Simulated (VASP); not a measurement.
Wanted: the native input for a VASP 6.6.1 run.

| Quantity | Value |
| --- | --- |
| Task | optical spectrum |
| Functional | optPBE-vdW |
| Potentials or basis | VASP PAW PBE potentials, release 64 (Cs_sv_GW, Li_GW, P_GW) |
| Cutoff | 550 eV |
| k mesh | 5 × 5 × 5 |
| Occupations | fermi-dirac, width 0.02 eV |
| Spin | spin-orbit coupling, no magnetisation |
| Further INCAR settings | ALGO = Normal; EDIFF = 1e-06; NBANDS = 120 |

The structure of Cs2LiP lies in POSCAR:

```
Cs2LiP
1.0
    2.9569167700      1.7071767000      5.2542603600
   -2.9569167700      1.7071767000      5.2542603600
    0.0000000000     -3.4143533900      5.2542603600
Cs Li P
2 1 1
Direct
    0.9196646600      0.9196646600      0.9196646600
    0.4762241200      0.4762241200      0.4762241200
    0.1467750300      0.1467750300      0.1467750300
    0.3085484500      0.3085484500      0.3085484500
```

The cell was built by a generator and needn't be a form met in nature.

The input as run:

INCAR

```
  AGGAC = 0.0
  ALGO = Normal
  CSHIFT = 0.1
  EDIFF = 1E-6
  ENCUT = 550
  GGA = OR
  GGA_COMPAT = F
  ISIF = 2
  ISMEAR = -1
  LASPH = T
  LCHARG = F
  LNONCOLLINEAR = T
  LOPTICS = T
  LORBIT = 11
  LREAL = F
  LSORBIT = T
  LUSE_VDW = T
  LWAVE = F
  MAGMOM = 0 0 0 0 0 0 0 0 0 0 0 0
  NBANDS = 120
  NEDOS = 2000
  NELM = 80
  PREC = Accurate
  SIGMA = 0.02
```

KPOINTS

```
k-points
0
Gamma
  5 5 5
```

Potentials or basis: VASP PAW PBE potentials, release 64 (Cs_sv_GW, Li_GW, P_GW).

Run with:

```sh
$ cat potpaw_PBE.64/Cs_sv_GW/POTCAR potpaw_PBE.64/Li_GW/POTCAR potpaw_PBE.64/P_GW/POTCAR > POTCAR
$ mpirun -np 1 vasp_ncl > vasp.out
```

It gave:

```
Pressure                                              : 3.8 GPa
Largest force                                         : 3.779 eV/Å
Valence electrons inside the program's atomic spheres : Cs 7.34, 7.47; Li 0.26; P 2.81
```

Caveat: spectra need much finer meshes, so this one isn't converged; independent-particle spectra lack excitons; the PAW data sets were made with another functional, which shifts forces and pressure a little.

Wall time 29 min on 1 thread of AMD EPYC 9R45 96-Core Processor (Zen 5) (shared host), peak memory 2.1 GiB.
